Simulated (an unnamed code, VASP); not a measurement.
# Cross-check of PtSe2 between VASP and the unnamed code, part 2 of 2

One calculation is typed for both programs; each brings its own data sets. How far apart do they land? The cell is generated by rule, not measured, and may not be a known phase. The cell is taken from a series of runs on this material, whose earlier steps may have relaxed, scaled, displaced or heated it; both programs get it as it stands.

VASP 6.6.1 and the unnamed code.

So far: Set-up; the unnamed code: zone-centre phonons, PBEsol.

## (3) VASP: zone-centre phonons, PBEsol

Level of this step: PBEsol; plane waves and PAW (Pt, Se); invented cell (VASP).

The same cell, functional, mesh and smearing now go to VASP, with its own data sets.

Lines of VASP's logs that name or quote its potential files are left out.

Contents of INCAR:

```
SYSTEM = PtSe2
PREC = Accurate
ENCUT = 500
EDIFF = 1E-08
NELM = 120
ISMEAR = 1
SIGMA = 0.2
LREAL = .FALSE.
ALGO = Normal
GGA = PS
NBANDS = 17
LASPH = .TRUE.
LORBIT = 11
LWAVE = .FALSE.
LCHARG = .FALSE.
ISIF = 2
IBRION = 8
GGA_COMPAT = .FALSE.
KPAR = 2
```

Contents of POSCAR:

```
PtSe2
1.0
    0.0000000000      3.0991644051      3.0991644051
    3.0991644051      0.0000000000      3.0991644051
    3.0991644051      3.0991644051      0.0000000000
Pt Se
1 2
Direct
    0.0000000000      0.0000000000      0.0000000000
    0.2500000000      0.2500000000      0.2500000000
    0.7500000000      0.7500000000      0.7500000000
```

Contents of KPOINTS:

```
Automatic mesh
0
Gamma
12 12 12
0 0 0
```

The projector-augmented-wave data sets are Pt and Se (PBE family, release 64).

Command:

```
> mpirun -np 2 vasp_std
```

Numbers of over 12 decimals in the logs are rounded to 6 here.

Log:

```text
[banner, memory and clock lines left out]
running    2 mpi-ranks, on    1 nodes
 distrk:  each k-point on    1 cores,    2 groups
 distr:  one band on    1 cores,    1 groups

 POSCAR found type information on POSCAR PtSe
 POSCAR found :  2 types and       3 ions
|                                                                             |
|               ----> ADVICE to this user running VASP <----                  |
|                                                                             |
|     You enforced a specific xc type in the INCAR file but a different       |
|     [... a line on the potential file left out ...]
|     I HOPE YOU KNOW WHAT YOU ARE DOING!                                     |
|                                                                             |

 LDA part: xc-table for (Slater+PW92), standard interpolation
 POSCAR, INCAR and KPOINTS ok, starting setup
 FFT: planning ... GRIDC
 FFT: planning ... GRID_SOFT
 FFT: planning ... GRID
 WAVECAR not read
 entering main loop
       N       E                     dE             d eps       ncg     rms          rms(c)
DAV:   1     0.108803033868E+03    0.10880E+03   -0.99485E+03  2448   0.111E+03
DAV:   2    -0.100206492907E+02   -0.11882E+03   -0.11539E+03  3145   0.216E+02
DAV:   3    -0.150171828033E+02   -0.49965E+01   -0.49405E+01  2870   0.448E+01
DAV:   4    -0.150591396232E+02   -0.41957E-01   -0.41901E-01  3097   0.440E+00
DAV:   5    -0.150595616786E+02   -0.42206E-03   -0.42204E-03  2996   0.427E-01    0.127E+01
DAV:   6    -0.148181495408E+02    0.24141E+00   -0.49020E+00  2519   0.171E+01    0.992E+00
DAV:   7    -0.145254539893E+02    0.29270E+00   -0.97896E-01  2533   0.899E+00    0.495E+00
DAV:   8    -0.145146269043E+02    0.10827E-01   -0.93979E-02  2589   0.178E+00    0.958E-01
DAV:   9    -0.145090798523E+02    0.55471E-02   -0.13547E-02  2740   0.978E-01    0.346E-01
DAV:  10    -0.145088915733E+02    0.18828E-03   -0.18420E-03  2664   0.234E-01    0.646E-02
DAV:  11    -0.145088301200E+02    0.61453E-04   -0.36032E-04  2833   0.152E-01    0.188E-02
DAV:  12    -0.145088344611E+02   -0.43411E-05   -0.58799E-05  2575   0.652E-02    0.156E-02
DAV:  13    -0.145088298575E+02    0.46036E-05   -0.13902E-05  2959   0.314E-02    0.120E-03
DAV:  14    -0.145088300005E+02   -0.14302E-06   -0.84588E-07  2826   0.538E-03    0.161E-03
DAV:  15    -0.145088300293E+02   -0.28837E-07   -0.62369E-08  2720   0.189E-03    0.394E-04
DAV:  16    -0.145088300304E+02   -0.10330E-08   -0.11751E-08  1730   0.926E-04
   1 F= -.14508830E+02 E0= -.14508492E+02  d E =-.101330E-02
 Linear response reoptimize wavefunctions to high precision
DAV:   1    -0.145088300271E+02    0.32917E-08   -0.67275E-10  1823   0.191E-04
DAV:   2    -0.145088300271E+02   -0.26148E-10   -0.49157E-11  1341   0.454E-05
 Linear response DOF=           2
 Linear response progress:
  Degree of freedom:   1/  2
       N       E                     dE             d eps       ncg     rms          rms(c)
RMM:   1    -0.263705119766E+00   -0.26371E+00   -0.28015E-01  9463   0.320E+00
RMM:   2    -0.257860083289E+00    0.58450E-02   -0.67668E-03  8365   0.488E-01    0.119E-01
RMM:   3    -0.257847037564E+00    0.13046E-04   -0.26560E-04  8894   0.962E-02    0.727E-02
RMM:   4    -0.258161248967E+00   -0.31421E-03   -0.23380E-04  9117   0.813E-02    0.167E-02
RMM:   5    -0.258216987112E+00   -0.55738E-04   -0.14797E-05  8906   0.226E-02    0.921E-03
RMM:   6    -0.258247035458E+00   -0.30048E-04   -0.12389E-06  9256   0.679E-03    0.317E-03
RMM:   7    -0.258254831247E+00   -0.77958E-05   -0.47601E-07  9275   0.381E-03    0.985E-04
RMM:   8    -0.258239835158E+00    0.14996E-04   -0.27682E-08  9307   0.818E-04    0.233E-04
RMM:   9    -0.258237612786E+00    0.22224E-05   -0.27165E-08  9198   0.429E-04    0.572E-05
RMM:  10    -0.258237109793E+00    0.50299E-06   -0.37045E-08  9462   0.136E-04    0.185E-05
RMM:  11    -0.258237292971E+00   -0.18318E-06    0.10331E-08  9517   0.616E-05    0.491E-06
RMM:  12    -0.258237355544E+00   -0.62573E-07   -0.36930E-08  9628   0.524E-05    0.257E-06
RMM:  13    -0.258237340140E+00    0.15404E-07   -0.37198E-08  9271   0.465E-05    0.422E-07
RMM:  14    -0.258237337579E+00    0.25610E-08   -0.30300E-08  7082   0.431E-05    0.232E-07
 first order change of Fermi-energy  -0.31689E-02
 force on displaced ion       1 direction 1 :   1.480   0.000   0.000
 Linear response progress:
  Degree of freedom:   2/  2
       N       E                     dE             d eps       ncg     rms          rms(c)
RMM:   1    -0.814635065719E-01   -0.81464E-01    0.58801E-02 22240   0.148E+00
RMM:   2    -0.802014259858E-01    0.12621E-02   -0.22240E-03 15016   0.262E-01    0.130E-01
RMM:   3    -0.801111693275E-01    0.90257E-04   -0.11039E-04 15865   0.596E-02    0.656E-02
RMM:   4    -0.801595129400E-01   -0.48344E-04   -0.52066E-05 16114   0.424E-02    0.183E-02
RMM:   5    -0.801640973393E-01   -0.45844E-05    0.74682E-07 16159   0.796E-03    0.363E-03
RMM:   6    -0.801596524446E-01    0.44449E-05    0.47482E-07 16342   0.248E-03    0.141E-03
RMM:   7    -0.801573722983E-01    0.22801E-05   -0.53387E-08 16277   0.117E-03    0.467E-04
RMM:   8    -0.801582365919E-01   -0.86429E-06   -0.12393E-07 16484   0.378E-04    0.640E-05
RMM:   9    -0.801584943864E-01   -0.25779E-06   -0.11693E-08 16619   0.913E-05    0.178E-05
RMM:  10    -0.801584906278E-01    0.37586E-08    0.14247E-09 17049   0.426E-05    0.582E-06
 first order change of Fermi-energy   0.89280E-03
 force on displaced ion       2 direction 1 :   0.023   0.000   0.000
 Linear response finished
```

From OUTCAR (step 3):

```text
ion  position               nearest neighbor table
   1  0.000  0.000  0.000-   3 2.68   3 2.68   3 2.68   2 2.68   3 2.68   2 2.68   2 2.68   2 2.68

  LATTYP: Found a face centered cubic cell.
 ALAT       =     6.1983288102

 Subroutine GETGRP returns: Found 48 space group operations
 (whereof 48 operations were pure point group operations)

The static configuration has the point symmetry O_h .

 Found     72 irreducible k-points:

   k-points           NKPTS =     72   k-points in BZ     NKDIM =     72   number of bands    NBANDS=     17

   dimension x,y,z NGX =    32 NGY =   32 NGZ =   32
   dimension x,y,z NGXF=    64 NGYF=   64 NGZF=   64

   ENCUT  =  500.0 eV  36.75 Ry    6.06 a.u.   7.99  7.99  7.99*2*pi/ulx,y,z

   NELECT =      22.0000    total number of electrons

 k-points in reciprocal lattice and weights: Automatic mesh
   0.00000000  0.00000000  0.00000000       0.001
   0.08333333  0.00000000  0.00000000       0.005
   0.16666667  0.00000000  0.00000000       0.005
   0.25000000  0.00000000  0.00000000       0.005
   0.33333333  0.00000000  0.00000000       0.005
   0.41666667  0.00000000  0.00000000       0.005
   0.50000000  0.00000000  0.00000000       0.002
   0.08333333  0.08333333  0.00000000       0.003
   0.16666667  0.08333333  0.00000000       0.014
[...]
-0.33333333  0.50000000  0.16666667       0.007
  -0.25000000  0.50000000  0.25000000       0.003

 average (electrostatic) potential at core
       1 -67.6804       2 -52.6356       3 -52.6356

  Total        0.0138632      0.0138632      0.0138632     -0.0000000      0.0000000     -0.0000000
  in kB        0.3730869      0.3730869      0.3730869     -0.0000000      0.0000000     -0.0000000
  external PRESSURE =       0.3730869 kB  Pullay stress =       0.0000000 kB

  energy-cutoff  :      500.00
  volume of cell :       59.53
      direct lattice vectors                 reciprocal lattice vectors
     0.000000000  3.099164405  3.099164405    -0.161333810  0.161333810  0.161333810
     3.099164405  0.000000000  3.099164405     0.161333810 -0.161333810  0.161333810
     3.099164405  3.099164405  0.000000000     0.161333810  0.161333810 -0.161333810

 POSITION                                       TOTAL-FORCE (eV/Angst)
 -----------------------------------------------------------------------------------
      0.00000      0.00000      0.00000        -0.000000     -0.000000     -0.000000
      1.54958      1.54958      1.54958        -0.000000      0.000000      0.000000
      4.64875      4.64875      4.64875         0.000000      0.000000     -0.000000
 -----------------------------------------------------------------------------------
    total drift:                                0.000000     -0.000000      0.000000

 Eigenvectors and eigenvalues of the dynamical matrix
 ----------------------------------------------------

   1 f  =    1.559947 THz     9.801438 2PiTHz   52.034241 cm-1     6.451421 meV
             X         Y         Z           dx          dy          dz
      0.000000  0.000000  0.000000     0.000000    0.000000   -0.000000
      1.549582  1.549582  1.549582    -0.098158    0.021776   -0.699922
      4.648747  4.648747  4.648747     0.098158   -0.021776    0.699922

   2 f  =    1.559947 THz     9.801438 2PiTHz   52.034241 cm-1     6.451421 meV
             X         Y         Z           dx          dy          dz
      0.000000  0.000000  0.000000    -0.000000    0.000000   -0.000000
      1.549582  1.549582  1.549582     0.317969   -0.628317   -0.064140
      4.648747  4.648747  4.648747    -0.317969    0.628317    0.064140

   3 f  =    1.559947 THz     9.801438 2PiTHz   52.034241 cm-1     6.451421 meV
             X         Y         Z           dx          dy          dz
      0.000000  0.000000  0.000000     0.000000   -0.000000   -0.000000
      1.549582  1.549582  1.549582     0.623908    0.323642   -0.077429
      4.648747  4.648747  4.648747    -0.623908   -0.323642    0.077429

   4 f  =    0.060411 THz     0.379574 2PiTHz    2.015096 cm-1     0.249840 meV
             X         Y         Z           dx          dy          dz
      0.000000  0.000000  0.000000     0.002610   -0.013255    0.762157
      1.549582  1.549582  1.549582     0.001567   -0.007959    0.457604
      4.648747  4.648747  4.648747     0.001567   -0.007959    0.457604

   5 f  =    0.060411 THz     0.379574 2PiTHz    2.015096 cm-1     0.249840 meV
             X         Y         Z           dx          dy          dz
      0.000000  0.000000  0.000000     0.761775   -0.027474   -0.003086
      1.549582  1.549582  1.549582     0.457375   -0.016496   -0.001853
      4.648747  4.648747  4.648747     0.457375   -0.016496   -0.001853

   6 f  =    0.060411 THz     0.379574 2PiTHz    2.015096 cm-1     0.249840 meV
             X         Y         Z           dx          dy          dz
      0.000000  0.000000  0.000000     0.027523    0.761666    0.013153
      1.549582  1.549582  1.549582     0.016525    0.457309    0.007897
      4.648747  4.648747  4.648747     0.016525    0.457309    0.007897

   7 f/i=    2.104899 THz    13.225467 2PiTHz   70.211857 cm-1     8.705157 meV
             X         Y         Z           dx          dy          dz
      0.000000  0.000000  0.000000    -0.000000    0.000000   -0.647252
      1.549582  1.549582  1.549582     0.000000   -0.000000    0.539011
      4.648747  4.648747  4.648747     0.000000   -0.000000    0.539011

   8 f/i=    2.104899 THz    13.225467 2PiTHz   70.211857 cm-1     8.705157 meV
             X         Y         Z           dx          dy          dz
      0.000000  0.000000  0.000000    -0.647182   -0.009500    0.000000
      1.549582  1.549582  1.549582     0.538953    0.007911    0.000000
      4.648747  4.648747  4.648747     0.538953    0.007911    0.000000

   9 f/i=    2.104899 THz    13.225467 2PiTHz   70.211857 cm-1     8.705157 meV
             X         Y         Z           dx          dy          dz
      0.000000  0.000000  0.000000    -0.009500    0.647182    0.000000
      1.549582  1.549582  1.549582     0.007911   -0.538953   -0.000000
      4.648747  4.648747  4.648747     0.007911   -0.538953   -0.000000

 ELASTIC MODULI CONTR FROM IONIC RELAXATION (kBar)
 Direction    XX          YY          ZZ          XY          YZ          ZX
 --------------------------------------------------------------------------------
 XX          -0.0000     -0.0000      0.0000     -0.0000     -0.0000      0.0000
 YY          -0.0000     -0.0000      0.0000     -0.0000     -0.0000      0.0000
 ZZ           0.0000      0.0000     -0.0000      0.0000      0.0000     -0.0000
 XY          -0.0000     -0.0000      0.0000   -683.5554     -0.0000      0.0000
 YZ          -0.0000     -0.0000      0.0000     -0.0000   -683.5554      0.0000
 ZX           0.0000      0.0000     -0.0000      0.0000      0.0000   -683.5554
 --------------------------------------------------------------------------------
```

## (4) Side by side

Known differences besides the potentials themselves: the data sets hold 50 valence electrons in the unnamed code (on its default PAW (the set named soft_2) files) and 22 in VASP; the cutoff is 420 eV in the unnamed code and 500 eV in VASP; the unnamed code makes its cores anew for this functional, VASP keeps those of its PBE data sets. Total energies have different zeros and are not compared.

The two programs side by side:

```tsv
quantity	unnamed code	VASP	difference
optical mode 1 to 3 (imaginary, printed as negative) (cm⁻¹)	-80.1	-70.2	-9.9
optical mode 4 to 6 (cm⁻¹)	28.5	52.0	-23.6
```

Modes are paired by rising frequency, not by their patterns, so a pair may set unlike modes beside each other; they are those without the splitting of longitudinal modes.

## (5) What came out

```json
{"r.m.s. difference of the optical zone-centre modes, each program's sorted by frequency (zone-centre phonons, PBEsol)": "18 cm⁻¹"}
```

What this shows: The r.m.s. difference of the optical zone-centre modes, each program's sorted by frequency is 18 cm⁻¹ (zone-centre phonons, PBEsol). The data sets hold unlike numbers of valence electrons (50 in the unnamed code and 22 in VASP), so part of the differences may come from the potentials. What causes the difference of the zone-centre phonons, PBEsol pair stays open here. How closely two codes agree says nothing of how well the functional describes the real material.

[Lines on the potential files, build, host, timing and source positions are cut from VASP's logs without a mark.]

[Logs are printed without paths, hosts, clocks, repeated set-up lines and the standing remarks that a program may print on its own settings, such as how far it seeks lower states.]

[Hosts, paths, dates, database ids (printed as entryN), source tags and the programs' standing remarks are cut or masked in the printed files.]

[VASP runs that did not converge can be left out without a line of their own.]
